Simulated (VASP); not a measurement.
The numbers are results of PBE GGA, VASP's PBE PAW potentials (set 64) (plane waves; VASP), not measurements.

The input files of a VASP run:

KPOINTS:
```
Automatic
0
Gamma
  8 8 8
```

### POSCAR
```
ZnS
1
    0.0000000000     2.6383030000     2.7789620000
    2.6361140000     0.0000000000     2.7789620000
    2.6361140000     2.6383030000     0.0000000000
Zn S
1 1
Direct
  0.0000000000   0.0000000000   0.0000000000
  0.2445290000   0.2554710000   0.2554710000
```

INCAR:
```
SYSTEM = ZnS
PREC = Accurate; ENCUT = 400; LREAL = F
LASPH = T
EDIFF = 1E-6; NELM = 100; ALGO = Normal
LMAXMIX = 4
ISMEAR = 0; SIGMA = 0.05
GGA = PE
ISIF = 2
LWAVE = F; LCHARG = F
```

POTCAR, in this order: Zn S (PBE.64 set). Program: vasp_std.

What VASP printed:

OSZICAR:
```
       N       E                     dE             d eps       ncg     rms          rms(c)
DAV:   1     0.802229202379E+02    0.80223E+02   -0.79354E+03  3908   0.140E+03
DAV:   2    -0.199497887639E+01   -0.82218E+02   -0.78362E+02  4265   0.255E+02
DAV:   3    -0.718905718804E+01   -0.51941E+01   -0.51735E+01  4760   0.681E+01
DAV:   4    -0.725084558042E+01   -0.61788E-01   -0.61770E-01  4490   0.793E+00
DAV:   5    -0.725180934305E+01   -0.96376E-03   -0.96374E-03  4770   0.980E-01    0.736E+00
DAV:   6    -0.683800233108E+01    0.41381E+00   -0.96734E-01  5912   0.372E+01    0.565E+00
DAV:   7    -0.682103277614E+01    0.16970E-01   -0.35374E-01  4095   0.589E+00    0.283E+00
DAV:   8    -0.682046377063E+01    0.56901E-03   -0.56595E-03  4665   0.802E-01    0.829E-01
DAV:   9    -0.682070829924E+01   -0.24453E-03   -0.12697E-03  4373   0.331E-01    0.116E-01
DAV:  10    -0.682084758180E+01   -0.13928E-03   -0.13119E-04  4415   0.114E-01    0.533E-02
DAV:  11    -0.682086489279E+01   -0.17311E-04   -0.23185E-05  4415   0.497E-02    0.545E-03
DAV:  12    -0.682086566285E+01   -0.77006E-06   -0.27884E-06  4622   0.146E-02
   1 F= -.68208657E+01 E0= -.68208657E+01  d E =-.257513E-12
```

**OUTCAR**
```
------------------------ aborting loop because EDIFF is reached ----------------------------------------
  FORCE on cell =-STRESS in cart. coord.  units (eV):
  Direction    XX          YY          ZZ          XY          YZ          ZX
  --------------------------------------------------------------------------------------
  Total        0.9325942      0.9337841      0.3864762      0.0000000     -0.1819158      0.0000000
  in kB       38.6546593     38.7039769     16.0188698      0.0000000     -7.5401426      0.0000000
  external PRESSURE =      31.1258353 kB  Pullay stress =       0.0000000 kB
  volume of cell :       38.65
      direct lattice vectors                 reciprocal lattice vectors
     0.000000000  2.638303000  2.778962000    -0.189673132  0.189515761  0.179923295
     2.636114000  0.000000000  2.778962000     0.189673132 -0.189515761  0.179923295
     2.636114000  2.638303000  0.000000000     0.189673132  0.189515761 -0.179923295
  FREE ENERGIE OF THE ION-ELECTRON SYSTEM (eV)
  ---------------------------------------------------
  free  energy   TOTEN  =        -6.8208656629 eV

  energy  without entropy=       -6.8208656629  energy(sigma->0) =       -6.82086566
```
(Selected blocks of OUTCAR.)

The compound is ZnS in the zinc blende structure. The cell was not relaxed at this level, atoms are displaced from their ideal sites.
